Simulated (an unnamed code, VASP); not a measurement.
Two plane-wave programs on SiCCl2

```
C Si Cl
1.0
     3.25000    0.00000    0.00000
    -1.62500    2.81458    0.00000
     0.00000    0.00000   32.00000
C Si Cl
1 1 2
Direct
  0.33333 0.66667 0.50797
  0.66667 0.33333 0.49013
  0.33333 0.66667 0.56767
  0.66667 0.33333 0.42358
```

Alike in both runs: task single point; functional PBE; dispersion D3(BJ); k mesh 9 × 9 × 1; occupations gaussian, width 0.02 eV; no spin polarisation.

|  | VASP | unnamed code |
| --- | --- | --- |
| version | VASP 6.6.1 | unnamed code |
| potentials or method | VASP PAW PBE potentials, release 64 (C, Si, Cl) | scalar-relativistic, plane waves, PAW |
| plane-wave cutoff (eV) | 520 | 420 |
| valence electrons in the cell | 22 | 22 |

VASP gave:

- gap on the k mesh at the Fermi level (eV): 1.90
- least direct gap on the mesh (eV): 1.90
- rms of the force components (eV/Å): 0.635

**Question.** Which values does the unnamed code return?

**Answer.** gap on the k mesh at the Fermi level (eV): 1.87; least direct gap on the mesh (eV): 1.87; rms of the force components (eV/Å): 0.613.

Atom by atom the forces differ by 0.026 eV/Å (rms over components). The unnamed code warned: «slab_cell_height_set».

A hybrid or GW would open this gap; PBE tends to underestimate it.

Run times:

- unnamed code: 8.4 s of wall time on 1 thread of an Intel Xeon Platinum 8375C (Ice Lake), started by `dft run input.yaml --threads 1 --pin off --max-ram 3072MiB --backend cpu --events-out ev --progress --plain --runs-dir out`.

Each run was timed once on a shared host, so it is rough. A run may also have computed things that aren't shown. The unnamed code was a development build.
